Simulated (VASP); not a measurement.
Consider the following.

```xyz
3
Lattice="1.8432 -3.1924 0.0000 1.8432 3.1924 0.0000 0.0000 0.0000 6.3408" Properties=species:S:1:pos:R:3 pbc="T T T"
Zr     3.6863     0.0000     0.0000
S      1.8432     1.0642     1.4481
S      1.8432    -1.0642     4.8927
```

All values below come from PBE GGA, VASP's PBE PAW potentials (set 64) (plane waves; VASP 6.6.1). Run with 480 eV cut-off, 10×10×6 Γ-centred mesh, Gaussian smearing of 0.050 eV, potentials Zr_sv S.

Without a dispersion term in the relaxation, distances and binding between the weakly bound layers, chains or molecules are unreliable, and so is what depends on them.

Each row applies one change to this cell, which was relaxed at other settings and keeps the small stress of the first row; at a fixed cut-off the stress holds a Pulay part, so it need not integrate to ΔE exactly. Stress is in GPa, positive when the cell is compressed.

```tsv
change	ΔE (meV/atom)	σxx	σyy	σzz	largest shear component, with its sign (GPa)	largest force (eV/Å)
none	0.0	-0.09	-0.09	0.20	0.00	0.009
isotropic strain of +0.5 % with the ions relaxed	0.3	-0.76	-0.76	0.18	0.00	0.003
isotropic strain of -0.5 % with the ions relaxed	0.8	0.66	0.66	0.29	0.00	0.004
isotropic strain of +1.5 % with the ions relaxed	4.3	-2.05	-2.05	0.09	0.00	0.005
isotropic strain of -1.5 % with the ions relaxed	6.0	2.24	2.24	0.45	0.00	0.003
isotropic strain of +2.0 % with the ions relaxed	7.8	-2.61	-2.61	0.08	0.00	0.002
isotropic strain of -2.0 % with the ions relaxed	10.6	3.09	3.09	0.56	0.00	0.002
isotropic strain of +2.5 % with the ions relaxed	…	…	…	…	…	…
isotropic strain of -2.5 % with the ions relaxed	16.4	3.99	3.99	0.67	0.00	0.002
isotropic strain of +3.0 % with the ions relaxed	…	…	…	…	…	…
isotropic strain of -3.0 % with the ions relaxed	23.6	4.94	4.94	0.81	0.00	0.001
```

Problem. Some entries are withheld; supply them.

Solution. 
- isotropic strain of +3.0 % with the ions relaxed, ΔE (meV/atom): 17.9
- isotropic strain of +3.0 % with the ions relaxed, σxx: -3.69
- isotropic strain of +3.0 % with the ions relaxed, σyy: -3.69
- isotropic strain of +3.0 % with the ions relaxed, σzz: 0.05
- isotropic strain of +3.0 % with the ions relaxed, largest shear component, with its sign (GPa): 0.00
- isotropic strain of +3.0 % with the ions relaxed, largest force (eV/Å): 0.004
- isotropic strain of +2.5 % with the ions relaxed, ΔE (meV/atom): 12.4
- isotropic strain of +2.5 % with the ions relaxed, σxx: -3.17
- isotropic strain of +2.5 % with the ions relaxed, σyy: -3.17
- isotropic strain of +2.5 % with the ions relaxed, σzz: 0.06
- isotropic strain of +2.5 % with the ions relaxed, largest shear component, with its sign (GPa): 0.00
- isotropic strain of +2.5 % with the ions relaxed, largest force (eV/Å): 0.003

Failed runs are left out, and for metals the shear rows, which the mesh's noise covers.

The compound is ZrS2 in the 1T layered structure.
